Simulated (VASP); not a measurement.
# SrFeO3 (Pm-3m) in VASP: single point with r2SCAN+U

Aim: the single point of SrFeO3 with r2SCAN+U.

All numbers are computed with VASP 6.6.1; they aren't measurements. Logs are shortened: lines on timing, memory, paths and dates and some standing lists are left out, and cuts for length are marked.

## 1. The cell of the first run

Symmetry: Pm-3m, No. 221, cubic system. The conventional cell has a = 3.852 Å, b = 3.852 Å, c = 3.852 Å, α = 90.00°, β = 90.00°, γ = 90.00°. Within 2.6 Å of Fe (site symmetry m-3m) lie 6 O at 1.93 Å. O (site symmetry 4/mmm) has 2 Fe at 1.93 Å within 2.6 Å. Sr (site symmetry m-3m) has 12 O at 2.72 Å and 8 Fe at 3.34 Å within 3.6 Å.

## 2. Single point, r2SCAN+U, collinear spin, ferromagnetic start

POSCAR

```
SrFeO3
1.0
    3.8515688200      0.0000000000      0.0000000000
    0.0000000000      3.8515688200      0.0000000000
    0.0000000000      0.0000000000      3.8515688200
Fe O Sr
1 3 1
Direct
    0.0000000000      0.0000000000      0.0000000000
    0.5000000000      0.0000000000      0.0000000000
    0.0000000000      0.5000000000      0.0000000000
    0.0000000000      0.0000000000      0.5000000000
    0.5000000000      0.5000000000      0.5000000000
```

INCAR.step1

```
PREC = Accurate
ENCUT = 660
ISMEAR = -1
SIGMA = 0.1
LREAL = False
LASPH = True
NELM = 200
ISPIN = 2
MAGMOM = 4 0 0 0 0
LMAXMIX = 4
LDAU = True
LDAUTYPE = 2
LDAUL = 2 -1 -1
LDAUU = 2.9 0 0
LDAUJ = 0 0 0
NBANDS = 30
GGA = PE
ALGO = Normal
EDIFF = 1E-5
LWAVE = True
LCHARG = False
GGA_COMPAT = False
```

INCAR.step2

```
PREC = Accurate
ENCUT = 660
EDIFF = 1E-6
ISMEAR = -1
SIGMA = 0.1
LREAL = False
LASPH = True
NELM = 200
ALGO = Normal
ISIF = 2
LWAVE = False
LCHARG = False
ISPIN = 2
MAGMOM = 4 0 0 0 0
LORBIT = 11
LMAXMIX = 4
LDAU = True
LDAUTYPE = 2
LDAUL = 2 -1 -1
LDAUU = 2.9 0 0
LDAUJ = 0 0 0
LDAUPRINT = 1
METAGGA = R2SCAN
LMIXTAU = True
NBANDS = 30
ISTART = 1
GGA_COMPAT = False
```

KPOINTS

```
Automatic mesh
0
Gamma
  5 5 5
  0.5 0.5 0.5
```

Potentials or basis: VASP PAW PBE potentials, release 64 (Fe, O, Sr_sv).

Run with:

```console
cat potpaw_PBE.64/Fe/POTCAR potpaw_PBE.64/O/POTCAR potpaw_PBE.64/Sr_sv/POTCAR > POTCAR
cp INCAR.step1 INCAR
mpirun -np 1 vasp_std > vasp.out
cp INCAR.step2 INCAR
mpirun -np 1 vasp_std > vasp.out
```

OUTCAR:

```text
PREC = Accurate
   ENCUT = 660
   EDIFF = 1E-6
   ISMEAR = -1
   LREAL = False
   LASPH = True
   NELM = 200
   ISIF = 2
   ISPIN = 2
   LORBIT = 11
   METAGGA = R2SCAN
   ISTART = 1

 ion  position               nearest neighbor table
   1  0.000  0.000  0.000-   2 1.93   3 1.93   4 1.93   4 1.93   3 1.93   2 1.93   5 3.34   5 3.34
                             5 3.34   5 3.34   5 3.34   5 3.34   5 3.34   5 3.34
   2  0.500  0.000  0.000-   1 1.93   1 1.93   5 2.72   5 2.72   5 2.72   5 2.72
   3  0.000  0.500  0.000-   1 1.93   1 1.93   5 2.72   5 2.72   5 2.72   5 2.72
   4  0.000  0.000  0.500-   1 1.93   1 1.93   5 2.72   5 2.72   5 2.72   5 2.72
   5  0.500  0.500  0.500-   2 2.72   3 2.72   4 2.72   2 2.72   3 2.72   2 2.72   4 2.72   2 2.72
                             3 2.72   4 2.72   3 2.72   4 2.72   1 3.34   1 3.34   1 3.34   1 3.34

  LATTYP: Found a simple cubic cell.
 ALAT       =     3.8515688200

  Lattice vectors:

 A1 = (   3.8515688200,   0.0000000000,   0.0000000000)
 A2 = (   0.0000000000,   3.8515688200,   0.0000000000)
 A3 = (   0.0000000000,   0.0000000000,   3.8515688200)

Analysis of symmetry for initial positions (statically):
=====================================================================
 Subroutine PRICEL returns:
 Original cell was already a primitive cell.

 Routine SETGRP: Setting up the symmetry group for a
 simple cubic supercell.

 Subroutine GETGRP returns: Found 48 space group operations
 (whereof 48 operations were pure point group operations)
 out of a pool of 48 trial point group operations.

The static configuration has the point symmetry O_h .

Analysis of symmetry for dynamics (positions and initial velocities):
=====================================================================
 Subroutine PRICEL returns:
 Original cell was already a primitive cell.

 Routine SETGRP: Setting up the symmetry group for a
 simple cubic supercell.

 Subroutine GETGRP returns: Found 48 space group operations
 (whereof 48 operations were pure point group operations)
 out of a pool of 48 trial point group operations.

The dynamic configuration has the point symmetry O_h .
[... 174 lines left out ...]
  o =  0.9227  v =  0.0000 -0.0000 -0.9981 -0.0000 -0.0622  0.0000  0.0000  0.0000  0.0000  0.0000      0.0000  0.0000  0.0000  0.0000  0.0000  0.0000  0.0000  0.0000  0.0000  0.0000
  o =  0.9888  v =  0.0000  0.0052 -0.0000  1.0000 -0.0000  0.0000  0.0000  0.0000  0.0000  0.0000      0.0000  0.0000  0.0000  0.0000  0.0000  0.0000  0.0000  0.0000  0.0000  0.0000
  o =  0.9888  v =  0.0000  1.0000 -0.0000 -0.0052 -0.0000  0.0000  0.0000  0.0000  0.0000  0.0000      0.0000  0.0000  0.0000  0.0000  0.0000  0.0000  0.0000  0.0000  0.0000  0.0000
  o =  0.9888  v =  1.0000  0.0000  0.0000  0.0000  0.0000  0.0000  0.0000  0.0000  0.0000  0.0000      0.0000  0.0000  0.0000  0.0000  0.0000  0.0000  0.0000  0.0000  0.0000  0.0000

 number of electron      35.9999985 magnetization       4.1305055

 Free energy of the ion-electron system (eV)
  ---------------------------------------------------
  ext. energy  EPLUGINS =         0.00000000
  ---------------------------------------------------
  free energy    TOTEN  =       -57.18002488 eV

  energy without entropy =      -57.15104987  energy(sigma->0) =      -57.16553738

 E-fermi :   3.0064     XC(G=0): -12.0083

 val. band max:        3.0051938491   @ k =   0.5000   0.5000   0.3000
 cond. band min:       3.0388400347   @ k =   0.5000   0.5000   0.5000
 fundamental gap:      0.0336461856
 Fermi energy:         3.0063727963

 spin component 1

 k-point     1 :       0.1000    0.1000    0.1000
  band No.  band energies     occupation
      1     -30.6633      1.00000
      2     -16.2280      1.00000
      3     -14.9882      1.00000
      4     -14.9882      1.00000
      5     -12.0378      1.00000
      6     -12.0378      1.00000
[... 319 lines left out ...]
     29      18.7553      0.00000
     30      18.7553      0.00000
 Fermi energy:         3.0063727963

 spin component 2

 k-point     1 :       0.1000    0.1000    0.1000
  band No.  band energies     occupation
      1     -30.6600      1.00000
      2     -16.0644      1.00000
      3     -14.6176      1.00000
      4     -14.6176      1.00000
      5     -12.0225      1.00000
      6     -12.0225      1.00000
[... 319 lines left out ...]
     29      18.9924      0.00000
     30      18.9924      0.00000

------------------------ aborting loop because EDIFF is reached ----------------------------------------

  FORCE on cell =-STRESS in cart. coord.  units (eV):
  Direction    XX          YY          ZZ          XY          YZ          ZX
  --------------------------------------------------------------------------------------
  -------------------------------------------------------------------------------------
  Total        0.0097429      0.0097429      0.0097429      0.0000000      0.0000000      0.0000000
  in kB        0.2732031      0.2732031      0.2732031      0.0000000      0.0000000      0.0000000
  external PRESSURE =       0.2732031 kB  Pullay stress =       0.0000000 kB

 VOLUME and BASIS-vectors are now :
 -----------------------------------------------------------------------------
  energy-cutoff  :      660.00
  volume of cell :       57.14
      direct lattice vectors                 reciprocal lattice vectors
     3.851568820  0.000000000  0.000000000     0.259634462  0.000000000  0.000000000
     0.000000000  3.851568820  0.000000000     0.000000000  0.259634462  0.000000000
     0.000000000  0.000000000  3.851568820     0.000000000  0.000000000  0.259634462

 POSITION                                       TOTAL-FORCE (eV/Angst)
 -----------------------------------------------------------------------------------
      0.00000      0.00000      0.00000         0.000000      0.000000      0.000000
      1.92578      0.00000      0.00000         0.000000      0.000000      0.000000
      0.00000      1.92578      0.00000         0.000000      0.000000      0.000000
      0.00000      0.00000      1.92578         0.000000      0.000000      0.000000
      1.92578      1.92578      1.92578         0.000000      0.000000      0.000000
 -----------------------------------------------------------------------------------
    total drift:                                0.000000      0.000000     -0.000000

  FREE ENERGIE OF THE ION-ELECTRON SYSTEM (eV)
  ---------------------------------------------------
  free  energy   TOTEN  =       -57.1800248771 eV

  energy  without entropy=      -57.1510498742  energy(sigma->0) =      -57.16553738

 total charge

# of ion       s       p       d       tot
------------------------------------------
    1        0.437   0.715   5.834   6.986
    2        1.568   3.471   0.000   5.038
    3        1.568   3.471   0.000   5.038
    4        1.568   3.471   0.000   5.038
    5        2.000   5.892   0.194   8.085
--------------------------------------------------
tot          7.140  17.019   6.028  30.186

 magnetization (x)

# of ion       s       p       d       tot
------------------------------------------
    1        0.037   0.031   3.761   3.828
    2        0.012   0.063   0.000   0.075
    3        0.012   0.063   0.000   0.075
    4        0.012   0.063   0.000   0.075
    5        0.001   0.001   0.001   0.003
--------------------------------------------------
tot          0.073   0.221   3.762   4.055
```

OUTCAR.step1:

```text
PREC = Accurate
   ENCUT = 660
   ISMEAR = -1
   LREAL = False
   LASPH = True
   NELM = 200
[... 900 lines left out ...]
      0.00000      1.92578      0.00000         0.000000      0.000000      0.000000
      0.00000      0.00000      1.92578         0.000000      0.000000      0.000000
      1.92578      1.92578      1.92578         0.000000      0.000000      0.000000
 -----------------------------------------------------------------------------------
    total drift:                                0.000000      0.000000     -0.000000

  FREE ENERGIE OF THE ION-ELECTRON SYSTEM (eV)
  ---------------------------------------------------
  free  energy   TOTEN  =       -32.8024184111 eV

  energy  without entropy=      -32.7787791161  energy(sigma->0) =      -32.79059876
```

Wall time 3.5 min (1 thread of Intel Xeon 8481C, shared host); peak memory 0.24 GiB.

What came out:

* Free energy: -57.1800 eV
* Pressure: 0.0 GPa
* Net moment: 4.13 μB per cell
* Site moments: Fe +3.83; O +0.07; Sr +0.00 μB
* Valence electrons inside the program's atomic spheres: Fe 6.99; O 5.04; Sr 8.09

Levels at points of the mesh, in eV from the Fermi level:
Spin up:
| k point | band 18 | band 19 | band 20 | band 21 | band 22 | band 23 |
| --- | --- | --- | --- | --- | --- | --- |
| (0.50, 0.50, 0.50) | -0.38 | -0.38 | 1.87 | 1.87 | 7.72 | 7.72 |
Spin down:
| k point | band 14 | band 15 | band 16 | band 17 | band 18 | band 19 |
| --- | --- | --- | --- | --- | --- | --- |
| (0.50, 0.50, 0.50) | 0.03 | 0.03 | 0.03 | 3.03 | 3.03 | 3.03 |

Eigenvalues of the final occupation matrices:
```
    site  spin  trace               eigenvalues
site 1 d     1   4.81  0.92 0.92 0.99 0.99 0.99
site 1 d     2   1.05  0.14 0.14 0.14 0.32 0.32
```

Caveat: the PAW data sets were made with another functional, which shifts forces and pressure a little; a cell with one magnetic atom can't hold antiferromagnetic order, which such compounds often take.
